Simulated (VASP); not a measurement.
A (110) film of HgTe (zinc blende) is held to a substrate: the a axis is strained and b keeps its length, while the normal axis and the ions relax (no surfaces; a periodic cell). The unstrained cell:

```cif
data_Hg2Te2
_chemical_formula_sum 'Hg2 Te2'
_space_group_name_H-M_alt 'P 1'
_space_group_IT_number 1
_cell_length_a 6.43147
_cell_length_b 4.56500
_cell_length_c 4.56500
_cell_angle_alpha 90.000
_cell_angle_beta 90.000
_cell_angle_gamma 90.000
loop_
_space_group_symop_operation_xyz
  'x, y, z'
loop_
_atom_site_label
_atom_site_type_symbol
_atom_site_fract_x
_atom_site_fract_y
_atom_site_fract_z
_atom_site_occupancy
Hg1 Hg 0.00000 0.00000 0.00000 1
Hg2 Hg 0.50000 0.50000 0.50000 1
Te1 Te 0.25000 0.00000 0.50000 1
Te2 Te 0.75000 0.50000 0.00000 1
```

Calculation: LDA (Ceperley-Alder, Perdew-Zunger), VASP's LDA PAW potentials (set 64) (plane waves; VASP 6.6.1). The films relaxed at 500 eV, and energies and bands are at 400 eV on a 5×7×7 Γ-centred mesh. The normal strain counts from the bulk cell relaxed at the lower cut-off; gaps come from mesh and path in this cell's own zone, into which the crystal's zone is folded, and 0.00 means none. In LDA, HgTe is a semimetal with inverted bands, and a band crossing near Γ can fall between the sampled k-points, so a very small listed gap need not be a true one. mBJ runs use the same cells.

Unless said otherwise, spin-orbit coupling is left out, though it shifts the bands of the heavy elements here.

| strain along a (%) | strain along the normal (%) | E over the lowest row (meV/atom) | gap, LDA (eV) | gap, mBJ (eV) |
|---|---|---|---|---|
| -2 | +1.20 | 1.2 | 0.00 | 0.07 |
| -1 | … | … | … | … |
| +1 | -0.61 | 0.0 | 0.00 | 0.06 |
| +2 | … | … | … | … |

Q: Fill in the missing entries.

A: 
- -1, strain along the normal (%): +0.55
- -1, E over the lowest row (meV/atom): 0.1
- -1, gap, LDA (eV): 0.02
- -1, gap, mBJ (eV): 0.06
- +2, strain along the normal (%): -1.20
- +2, E over the lowest row (meV/atom): 1.0
- +2, gap, LDA (eV): 0.00
- +2, gap, mBJ (eV): 0.02

The compound is HgTe in the zinc blende structure.
